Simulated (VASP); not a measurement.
VASP runs on SiSe₂ (space group Ibam) share one base input (PBE GGA, plane waves, VASP's PBE PAW potentials (set 64)) and change the settings named in each case.

**INCAR**
```
SYSTEM  =  SiSe2
EDIFF  =  1E-6   # SCF stop (eV)
GGA  =  PE
ENCUT  =  300
NELM  =  100   # most electronic steps
ISIF  =  2   # forces and stress, cell fixed
LCHARG  =  F
SIGMA  =  0.01   # width (eV)
LASPH  =  T   # aspherical one-centre terms
LREAL  =  F
ALGO  =  Normal
LWAVE  =  F
PREC  =  Accurate
ISMEAR  =  0
LMAXMIX  =  4
```

File KPOINTS:
```
K-points
0
Gamma
 3 3 3
```

### POSCAR
```
SiSe2
1
   -3.3559770000     4.7487800000     2.9508110000
    3.3559770000    -4.7487800000     2.9508110000
    3.3559770000     4.7487800000    -2.9508110000
Si Se
2 4
Direct
  0.7500000000   0.7500000000   0.0000000000
  0.2500000000   0.2500000000   0.0000000000
  0.3736400000   0.6892700000   0.0629100000
  0.6263600000   0.3107300000   0.9370900000
  0.1263600000   0.1892700000   0.3156300000
  0.8736400000   0.8107300000   0.6843700000
```

POTCAR, in this order: Si Se (PBE.64 set). Program: vasp_std.

Question: The input is changed, and against the base run the pressure rises by 0.04 GPa; the band gap is nearly the same. Which change was made?
(A) GGA removed, POTCAR Si Se (LDA.64 set)
(B) GGA_COMPAT = .FALSE., LNONCOLLINEAR = .TRUE., LSORBIT = .TRUE., MAGMOM = 0.0 0.0 0.0 0.0 0.0 0.0 0.0 0.0 0.0 0.0 0.0 0.0 0.0 0.0 0.0 0.0 0.0 0.0, program vasp_ncl
(C) KPOINTS 5×5×5 Γ-centred mesh

Answer: B, GGA_COMPAT = .FALSE., LNONCOLLINEAR = .TRUE., LSORBIT = .TRUE., MAGMOM = 0.0 0.0 0.0 0.0 0.0 0.0 0.0 0.0 0.0 0.0 0.0 0.0 0.0 0.0 0.0 0.0 0.0 0.0, program vasp_ncl

The structure comes from a computed database's SiSe2 entry; how it stands against other phases isn't given here. The cell was not relaxed at this level, and it may have been scaled.
